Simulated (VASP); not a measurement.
# CaZn (Fd-3m) in VASP: single point with r2SCAN

Aim: the single point of CaZn with r2SCAN.

All numbers are computed with VASP 6.6.1; they aren't measurements. Logs are shortened: lines on timing, memory, paths and dates and some standing lists are left out, and cuts for length are marked.

**1. The cell of the first run**

Symmetry: Fd-3m, No. 227, cubic system. The conventional cell has a = 7.239 Å, b = 7.239 Å, c = 7.239 Å, α = 90.00°, β = 90.00°, γ = 90.00°. Ca (site symmetry -43m) has 4 Ca at 3.13 Å and 10 Zn at 3.13 to 3.62 Å within 4.1 Å. Within 4.1 Å of Zn (site symmetry -43m) lie 10 Ca at 3.13 to 3.62 Å and 4 Zn at 3.13 Å.

**2. Single point, r2SCAN**

File POSCAR:

```
CaZn
1.0
    0.0000000000      3.6195580000      3.6195580000
    3.6195580000      0.0000000000      3.6195580000
    3.6195580000      3.6195580000      0.0000000000
Ca Zn
2 2
Direct
    0.0000000000      0.0000000000      0.0000000000
    0.2500000000      0.2500000000      0.2500000000
    0.5000000000      0.5000000000      0.5000000000
    0.7500000000      0.7500000000      0.7500000000
```

File INCAR.step1:

```
PREC = Accurate ; ENCUT = 520
ISMEAR = -1 ; SIGMA = 0.1
LREAL = F ; LASPH = T
NELM = 80 ; NBANDS = 30
GGA = PE ; ALGO = Normal
EDIFF = 1E-4 ; LWAVE = T
LCHARG = F
```

File INCAR.step2:

```
PREC = Accurate ; ENCUT = 520
EDIFF = 1E-6 ; ISMEAR = -1
SIGMA = 0.1 ; LREAL = F
LASPH = T ; NELM = 80
ALGO = Normal ; ISIF = 2
LWAVE = F ; LCHARG = F
METAGGA = R2SCAN ; LMIXTAU = T
NBANDS = 30 ; ISTART = 1
```

File KPOINTS:

```
regular mesh
0
Gamma
  8 8 8
```

Potentials or basis: VASP PAW PBE potentials, release 64 (Ca_sv, Zn).

Started as:

```sh
$ cat potpaw_PBE.64/Ca_sv/POTCAR potpaw_PBE.64/Zn/POTCAR > POTCAR
$ cp INCAR.step1 INCAR
$ mpirun -np 1 vasp_std > vasp.out
$ cp INCAR.step2 INCAR
$ mpirun -np 1 vasp_std > vasp.out
```

OUTCAR:

```text
PREC = Accurate
   ENCUT = 520
   EDIFF = 1E-6
   ISMEAR = -1
   LREAL = F
   LASPH = T
   NELM = 80
   ISIF = 2
   METAGGA = R2SCAN
   ISTART = 1

 ion  position               nearest neighbor table
   1  0.000  0.000  0.000-   2 3.13   2 3.13   2 3.13   2 3.13
   2  0.250  0.250  0.250-   1 3.13   1 3.13   1 3.13   1 3.13
   3  0.500  0.500  0.500-
   4  0.750  0.750  0.750-

  LATTYP: Found a face centered cubic cell.
 ALAT       =     7.2391160000

  Lattice vectors:

 A1 = (   0.0000000000,   3.6195580000,   3.6195580000)
 A2 = (   3.6195580000,   0.0000000000,   3.6195580000)
 A3 = (   3.6195580000,   3.6195580000,   0.0000000000)

Analysis of symmetry for initial positions (statically):
=====================================================================
 Subroutine PRICEL returns:
 Original cell was already a primitive cell.

 Routine SETGRP: Setting up the symmetry group for a
 face centered cubic supercell.

 Subroutine GETGRP returns: Found 48 space group operations
 (whereof 24 operations were pure point group operations)
 out of a pool of 48 trial point group operations.

The static configuration has the point symmetry T_d .
 The point group associated with its full space group is O_h .

Analysis of symmetry for dynamics (positions and initial velocities):
=====================================================================
 Subroutine PRICEL returns:
 Original cell was already a primitive cell.

 Routine SETGRP: Setting up the symmetry group for a
 face centered cubic supercell.

 Subroutine GETGRP returns: Found 48 space group operations
 (whereof 24 operations were pure point group operations)
 out of a pool of 48 trial point group operations.

The dynamic configuration has the point symmetry T_d .
 The point group associated with its full space group is O_h .

 Subroutine INISYM returns: Found 48 space group operations
 (whereof 24 operations are pure point group operations),
 and found     1 'primitive' translations

----------------------------------------------------------------------------------------

                                     Primitive cell

  volume of cell :      94.8411

  direct lattice vectors                    reciprocal lattice vectors
     0.000000000  3.619558000  3.619558000    -0.138138414  0.138138414  0.138138414
     3.619558000  0.000000000  3.619558000     0.138138414 -0.138138414  0.138138414
     3.619558000  3.619558000  0.000000000     0.138138414  0.138138414 -0.138138414

  length of vectors
     5.118828013  5.118828013  5.118828013     0.239262751  0.239262751  0.239262751

  position of ions in fractional coordinates (direct lattice)
     0.000000000  0.000000000  0.000000000
     0.250000000  0.250000000  0.250000000
     0.500000000  0.500000000  0.500000000
     0.750000000  0.750000000  0.750000000

  ion indices of the primitive-cell ions
   primitive index   ion index
                 1           1
                 2           2
                 3           3
                 4           4

----------------------------------------------------------------------------------------

 KPOINTS: regular mesh

Automatic generation of k-mesh.
 Grid dimensions read from file:
 generate k-points for:    8    8    8

 Generating k-lattice:

  Cartesian coordinates                     Fractional coordinates (reciprocal lattice)
    -0.017267302  0.017267302  0.017267302     0.125000000  0.000000000  0.000000000
     0.017267302 -0.017267302  0.017267302     0.000000000  0.125000000  0.000000000
     0.017267302  0.017267302 -0.017267302     0.000000000  0.000000000  0.125000000

  Length of vectors
     0.029907844  0.029907844  0.029907844

  Shift w.r.t. Gamma in fractional coordinates (k-lattice)
     0.000000000  0.000000000  0.000000000

 Subroutine IBZKPT returns following result:
 ===========================================

 Found     29 irreducible k-points:

 Following reciprocal coordinates:
            Coordinates               Weight
  0.000000  0.000000  0.000000      1.000000
  0.125000  0.000000  0.000000      8.000000
  0.250000  0.000000  0.000000      8.000000
  0.375000  0.000000  0.000000      8.000000
  0.500000  0.000000  0.000000      4.000000
  0.125000  0.125000  0.000000      6.000000
[... 16 lines left out ...]
  0.500000  0.250000  0.125000     48.000000
 -0.375000  0.250000  0.125000     24.000000
 [... further k-points ...]
   k-points           NKPTS =     29   k-points in BZ     NKDIM =     29   number of bands    NBANDS=     30
   number of dos      NEDOS =    301   number of ions     NIONS =      4
   total plane-waves  NPLWV =  64000
   dimension x,y,z NGX =    40 NGY =   40 NGZ =   40
   dimension x,y,z NGXF=    80 NGYF=   80 NGZF=   80
   ions per type =               2   2
   NGX,Y,Z   is equivalent  to a cutoff of  12.99, 12.99, 12.99 a.u.
   NGXF,Y,Z  is equivalent  to a cutoff of  25.98, 25.98, 25.98 a.u.
 SYSTEM =  unknown system
   PREC   = accura    normal or accurate (medium, high low for compatibility)
   ISTART =      1    job   : 0-new  1-cont  2-samecut
   ICHARG =      0    charge: 1-file 2-atom 10-const
   ISPIN  =      1    spin polarized calculation?
   LNONCOLLINEAR =      F non collinear calculations
   LSORBIT =      F    spin-orbit coupling
   LASPH  =      T    aspherical Exc in radial PAW
   ENCUT  =  520.0 eV  38.22 Ry    6.18 a.u.   9.52  9.52  9.52*2*pi/ulx,y,z
   NELM   =     80;   NELMIN=  2; NELMDL=  0     # of ELM steps
   EDIFF  = 0.1E-05   stopping-criterion for ELM
   LREAL  =      F    real-space projection
   EDIFFG = 0.1E-04   stopping-criterion for IOM
   NSW    =      0    number of steps for IOM
   IBRION =     -1    ionic relax: 0-MD 1-quasi-New 2-CG
   NFREE  =      0    steps in history (QN), initial steepest desc. (CG)
   ISIF   =      2    stress and relaxation
   ISYM   =      2    0-nonsym 1-usesym 2-fastsym
   POTIM  = 0.5000    time-step for ionic-motion
   TEBEG  =    0.0;   TEEND  =   0.0 temperature during run
   PSTRESS=    0.0 pullay stress
   NELECT =      44.0000    total number of electrons
   NUPDOWN=      -1.0000    fix difference up-down
   EMIN   =  10.00;   EMAX   =-10.00  energy-range for DOS
   EFERMI =   0.00;   METHOD = LEGACY
   ISMEAR =    -1;   SIGMA  =   0.10  broadening in eV -4-tet -1-fermi 0-gaus
   EFERMI_NEDOS =   21; number of points for ismear=-14 and -15
   IALGO  =     38    algorithm
   IMIX   =      4    mixing-type and parameters
     AMIX     =   0.40;   BMIX     =  1.00
     AMIX_MAG =   1.60;   BMIX_MAG =  1.00
  volume/ion in A,a.u.               =      23.71       160.00
  Fermi-wavevector in a.u.,A,eV,Ry     =   1.267341  2.394927 21.853044  1.606153
  Thomas-Fermi vector in A             =   2.400494
   LORBIT       =      0    0 simple, 1 ext, 2 COOP (PROOUT), +10 PAW based schemes
   METAGGA = R2SCAN    functional components
   LHFCALC =     F    Hartree Fock is set to
   AEXX    =    0.0000 exact exchange contribution
   IVDW    =     0    specifies the selected vdW correction
   LEPSILON=     F    determine dielectric tensor
   LRPA    =     F    only Hartree local field effects (RPA)
 non-spin polarized calculation
  energy-cutoff  :      520.00
  volume of cell :       94.84
 maximum number of plane-waves:      2637
 NGX is ok and might be reduce to    40
   NGX = 19   NGY = 19   NGZ = 19

 number of electron      44.0000025 magnetization

 Free energy of the ion-electron system (eV)
  ---------------------------------------------------
  ext. energy  EPLUGINS =         0.00000000
  ---------------------------------------------------
  free energy    TOTEN  =       -32.10276687 eV

  energy without entropy =      -32.07911725  energy(sigma->0) =      -32.09094206

 E-fermi :   2.9422     XC(G=0): -10.3161

 val. band max:        2.9350657879   @ k =   0.2500   0.2500   0.0000
 cond. band min:       2.9434716220   @ k =   0.1250   0.1250   0.0000
 fundamental gap:      0.0084058341
 Fermi energy:         2.9421984579

 k-point     1 :       0.0000    0.0000    0.0000
  band No.  band energies     occupation
      1     -40.6387      2.00000
      2     -40.5053      2.00000
      3     -20.8846      2.00000
      4     -20.8846      2.00000
      5     -20.8846      2.00000
      6     -20.6048      2.00000
[... 22 lines left out ...]
     29       7.6769      0.00000
     30       7.6770      0.00000

 k-point     2 :       0.1250    0.0000    0.0000
  band No.  band energies     occupation
      1     -40.6349      2.00000
      2     -40.5091      2.00000
      3     -20.8905      2.00000
      4     -20.8905      2.00000
      5     -20.8858      2.00000
      6     -20.6057      2.00000
[... 22 lines left out ...]
     29       7.7947      0.00000
     30       7.7986      0.00000

 k-point     3 :       0.2500    0.0000    0.0000
  band No.  band energies     occupation
      1     -40.6247      2.00000
      2     -40.5193      2.00000
      3     -20.9039      2.00000
      4     -20.9038      2.00000
      5     -20.8895      2.00000
      6     -20.6071      2.00000
[... 22 lines left out ...]
     29       7.7766      0.00000
     30       7.7766      0.00000

 k-point     4 :       0.3750    0.0000    0.0000
  band No.  band energies     occupation
      1     -40.6120      2.00000
      2     -40.5320      2.00000
      3     -20.9163      2.00000
      4     -20.9162      2.00000
      5     -20.8942      2.00000
      6     -20.6075      2.00000
[... 22 lines left out ...]
     29       7.3952      0.00000
     30       7.3952      0.00000

 k-point     5 :       0.5000    0.0000    0.0000
  band No.  band energies     occupation
      1     -40.6053      2.00000
      2     -40.5387      2.00000
      3     -20.9211      2.00000
      4     -20.9211      2.00000
      5     -20.8964      2.00000
      6     -20.6074      2.00000
[... 22 lines left out ...]
     29       7.1261      0.00000
     30       7.1261      0.00000
[... 526 lines left out ...]
     29       7.0073      0.00000
     30       7.0137      0.00000

 k-point    22 :       0.3750    0.2500    0.1250
  band No.  band energies     occupation
      1     -40.6155      2.00000
      2     -40.5285      2.00000
      3     -20.9349      2.00000
      4     -20.9198      2.00000
      5     -20.8524      2.00000
      6     -20.6443      2.00000
[... 22 lines left out ...]
     29       7.1843      0.00000
     30       7.7390      0.00000

 k-point    23 :       0.5000    0.2500    0.1250
  band No.  band energies     occupation
      1     -40.6028      2.00000
      2     -40.5412      2.00000
      3     -20.9520      2.00000
      4     -20.9306      2.00000
      5     -20.8380      2.00000
      6     -20.6597      2.00000
[... 22 lines left out ...]
     29       6.6150      0.00000
     30       7.4450      0.00000

 k-point    24 :      -0.3750    0.2500    0.1250
  band No.  band energies     occupation
      1     -40.5956      2.00000
      2     -40.5484      2.00000
      3     -20.9583      2.00000
      4     -20.9356      2.00000
      5     -20.8315      2.00000
      6     -20.6664      2.00000
[... 22 lines left out ...]
     29       6.5106      0.00000
     30       6.9993      0.00000

 [... further k-points ...]
[... 5 lines left out ...]
  --------------------------------------------------------------------------------------
  -------------------------------------------------------------------------------------
  Total       -1.6272670     -1.6272670     -1.6272670      0.0000000      0.0000000     -0.0000000
  in kB      -27.4898754    -27.4898754    -27.4898754      0.0000000      0.0000000     -0.0000000
  external PRESSURE =     -27.4898754 kB  Pullay stress =       0.0000000 kB

 VOLUME and BASIS-vectors are now :
 -----------------------------------------------------------------------------
  energy-cutoff  :      520.00
  volume of cell :       94.84
      direct lattice vectors                 reciprocal lattice vectors
     0.000000000  3.619558000  3.619558000    -0.138138414  0.138138414  0.138138414
     3.619558000  0.000000000  3.619558000     0.138138414 -0.138138414  0.138138414
     3.619558000  3.619558000  0.000000000     0.138138414  0.138138414 -0.138138414

 POSITION                                       TOTAL-FORCE (eV/Angst)
 -----------------------------------------------------------------------------------
      0.00000      0.00000      0.00000         0.000000      0.000000      0.000000
      1.80978      1.80978      1.80978         0.000000      0.000000      0.000000
      3.61956      3.61956      3.61956         0.000000      0.000000      0.000000
      5.42934      5.42934      5.42934        -0.000000     -0.000000     -0.000000
 -----------------------------------------------------------------------------------
    total drift:                               -0.000000     -0.000000      0.000000

  FREE ENERGIE OF THE ION-ELECTRON SYSTEM (eV)
  ---------------------------------------------------
  free  energy   TOTEN  =       -32.1027668735 eV

  energy  without entropy=      -32.0791172542  energy(sigma->0) =      -32.09094206
```

Wall time 3.8 min (1 thread of Intel Xeon Platinum 8375C at 2.90GHz (Ice Lake), shared host); peak memory 0.29 GiB.

Results:

```
Free energy            : -32.1028 eV
Pressure               : -2.7 GPa
Band gap on the k mesh : zero (band 22 reaches 3.24 eV, above the bottom of band 23 at 2.64 eV)
```

Levels at points of the mesh, in eV from the Fermi level:
| k point | band 18 | band 19 | band 20 | band 21 | band 22 | band 23 | band 24 | band 25 | band 26 | band 27 |
| --- | --- | --- | --- | --- | --- | --- | --- | --- | --- | --- |
| (0.00, 0.00, 0.00) | -7.07 | -7.07 | 0.30 | 0.30 | 0.30 | 1.05 | 1.05 | 1.05 | 1.20 | 1.20 |
| (0.50, 0.00, 0.00) | -7.08 | -5.32 | -4.10 | -0.81 | -0.81 | 0.95 | 1.62 | 1.62 | 1.75 | 2.49 |
| (0.50, 0.50, 0.00) | -7.07 | -4.47 | -4.47 | -0.69 | -0.69 | -0.06 | -0.06 | 2.17 | 2.17 | 2.93 |

Caveat: the PAW data sets were made with another functional, which shifts forces and pressure a little.
